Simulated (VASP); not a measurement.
Computed with PBEsol GGA, VASP's PBE PAW potentials (set 64) (plane waves; VASP).

VASP ran on this input.

**KPOINTS**
```
Automatic mesh
0
Gamma
5 9 1
```

**INCAR**
```
SYSTEM = Cd(100) slab
PREC = Normal
ENCUT = 400
EDIFF = 1E-6
NELM = 100
ALGO = Normal
LREAL = .FALSE.
LASPH = .TRUE.
ISMEAR = 1
SIGMA = 0.1
GGA = PS
LMAXMIX = 4
LWAVE = .FALSE.
LCHARG = .FALSE.
NELMIN = 4
LDIPOL = .TRUE.
IDIPOL = 3
DIPOL = 0.5 0.5 0.5
LVHAR = .TRUE.
LORBIT = 11
```

POSCAR:
```
Cd(100) slab
5.5032260
  0.9999999989   0.0000000000   0.0000000000
  0.0000000000   0.5391781763   0.0000000000
  0.0000000000   0.0000000000   4.5817521345
Cd
8
Direct
  0.2500000000   0.5000000000   0.3367344028
  0.7500000000   0.0000000000   0.3366637560
  0.2500000000   0.0000000000   0.4465692174
  0.7500000000   0.5000000000   0.4456678997
  0.2500000000   0.5000000000   0.5543321003
  0.7500000000   0.0000000000   0.5534307826
  0.2500000000   0.0000000000   0.6633362440
  0.7500000000   0.5000000000   0.6632655972
```

POTCAR, in this order: Cd (PBE.64 set). Program: vasp_std. Read from the step before: WAVECAR.

The resulting files:

**OSZICAR**
```
       N       E                     dE             d eps       ncg     rms          rms(c)
DAV:   1    -0.864544198690E+01   -0.86454E+01   -0.16671E-05  1725   0.221E-02    0.556E-03
DAV:   2    -0.864544059105E+01    0.13959E-05   -0.32635E-06  1166   0.192E-02    0.189E-03
DAV:   3    -0.864544046498E+01    0.12607E-06   -0.10610E-06  1060   0.500E-03    0.959E-04
DAV:   4    -0.864544047018E+01   -0.51950E-08   -0.14037E-07   874   0.197E-03
   1 F= -.86454405E+01 E0= -.86442358E+01  d E =-.361402E-02
```

**OUTCAR**
```
------------------------ aborting loop because EDIFF is reached ----------------------------------------
  FORCE on cell =-STRESS in cart. coord.  units (eV):
  Direction    XX          YY          ZZ          XY          YZ          ZX
  --------------------------------------------------------------------------------------
  Total       -7.2464464     -6.6908562     -1.0222031      0.0000000      0.0000000      0.0000000
  in kB      -28.1980922    -26.0361245     -3.9776982      0.0000000      0.0000000      0.0000000
  external PRESSURE =     -19.4039716 kB  Pullay stress =       0.0000000 kB
  volume of cell :      411.73
      direct lattice vectors                 reciprocal lattice vectors
     5.503225994  0.000000000  0.000000000     0.181711600  0.000000000  0.000000000
     0.000000000  2.967219359  0.000000000     0.000000000  0.337015865  0.000000000
     0.000000000  0.000000000 25.214417472     0.000000000  0.000000000  0.039659849
 POSITION                                       TOTAL-FORCE (eV/Angst)
 -----------------------------------------------------------------------------------
      1.37581      1.48361      8.49056         0.000000      0.000000      0.005573
      4.12742      0.00000      8.48878        -0.000000      0.000000     -0.010106
      1.37581      0.00000     11.25998         0.000000      0.000000      0.000115
      4.12742      1.48361     11.23726        -0.000000      0.000000      0.028082
      1.37581      1.48361     13.97716        -0.000000     -0.000000     -0.028082
      4.12742      0.00000     13.95443        -0.000000      0.000000     -0.000115
      1.37581      0.00000     16.72564        -0.000000      0.000000      0.010106
      4.12742      1.48361     16.72386        -0.000000      0.000000     -0.005573
 -----------------------------------------------------------------------------------
    total drift:                                0.000000     -0.000000      0.000000
  FREE ENERGIE OF THE ION-ELECTRON SYSTEM (eV)
  ---------------------------------------------------
  free  energy   TOTEN  =        -8.6454404702 eV

  energy  without entropy=       -8.6418264526  energy(sigma->0) =       -8.64423580

 total charge

# of ion       s       p       d       tot
------------------------------------------
    1        0.546   0.249   9.482  10.276
    2        0.546   0.250   9.482  10.278
    3        0.539   0.287   9.475  10.301
    4        0.539   0.288   9.475  10.302
    5        0.539   0.288   9.475  10.302
    6        0.539   0.287   9.475  10.301
    7        0.546   0.250   9.482  10.278
    8        0.546   0.249   9.482  10.276
--------------------------------------------------
tot          4.341   2.147  75.827  82.315
```
(Selected blocks of OUTCAR.)

The cell is a thin slab with vacuum, built from Cd (hcp): (100) face. In the positions used here the slab is no longer hcp: the corrugated layers of that face have flattened into four nearly planar sheets, through the whole thickness. The energy, forces and stress belong to this changed structure, not to an hcp Cd(100) surface.
